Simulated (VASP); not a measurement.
Here is the system:

```
CELL_PARAMETERS angstrom
     -2.10904     2.10904     6.39701
      2.10904    -2.10904     6.39701
      2.10904     2.10904    -6.39701
ATOMIC_POSITIONS crystal
  Ba 0.00000 0.00000 0.00000
  Al 0.75000 0.25000 0.50000
  Al 0.25000 0.75000 0.50000
  Ge 0.63152 0.63152 0.00000
  Ge 0.36848 0.36848 0.00000
```

Computed with PBEsol GGA, VASP's PBE PAW potentials (set 64) (plane waves; VASP). Settings: 400 eV cut-off, 11×11×11 Γ-centred mesh, tetrahedra with Blöchl corrections, potentials Ba_sv Al Ge_d.

Unless said otherwise, spin-orbit coupling is left out, though it shifts the bands of the heavy elements here.

**Question.** Tabulate the total density of states (states/eV per cell) against energy (eV; zero at the valence-band maximum or, without a gap, the Fermi level).

**Answer.** 
```
E (eV) | DOS (states/eV)
    -9.99 | ###### 1.09
    -9.79 | ####### 1.14
    -9.49 | ########### 1.90
    -9.29 | ###### 1.00
    -9.10 | ########## 1.76
    -8.80 | ################# 2.88
    -8.60 | ################### 3.23
    -8.40 | ######### 1.60
    -8.20 | ## 0.28
    -7.91 |  0.00
    -7.71 |  0.00
    -7.51 |  0.00
    -7.21 |  0.00
    -7.01 |  0.00
    -6.82 |  0.00
    -6.52 |  0.00
    -6.32 |  0.00
    -6.12 |  0.00
    -5.92 | # 0.24
    -5.63 | ######### 1.45
    -5.43 | ################ 2.78
    -5.23 | ############## 2.43
    -4.93 | ################# 2.85
    -4.74 | ############## 2.42
    -4.54 | ######### 1.50
    -4.24 | ###### 1.07
    -4.04 | ##### 0.86
    -3.84 | ####### 1.19
    -3.55 | ########## 1.76
    -3.35 | ############ 1.96
    -3.15 | ############# 2.17
    -2.95 | ############ 2.12
    -2.65 | ################# 2.92
    -2.46 | ################# 2.95
    -2.26 | ################ 2.67
    -1.96 | ############### 2.51
    -1.76 | ################### 3.25
    -1.56 | ########## 1.72
    -1.27 | ########## 1.79
    -1.07 | ############### 2.52
    -0.87 | ################ 2.75
    -0.57 | ########## 1.69
    -0.38 | ########### 1.93
    -0.18 | ######## 1.43
     0.02 | ###### 1.09
     0.32 | ##### 0.81
     0.52 | ##### 0.90
     0.71 | ######## 1.30
     1.01 | ################ 2.71
     1.21 | #################### 3.35
     1.41 | ##################### 3.59
 ```
The table stops here because the run held only 26 bands for 44 electrons: higher up, states are missing from the computed density, and even near the table's upper end it may be too low.
Within 2 eV below the Fermi level the largest weight inside VASP's projection spheres is Ge p.

The structure comes from a computed database's Al2BaGe2 entry (I4/mmm); how it stands against other phases isn't given here. It was relaxed first.
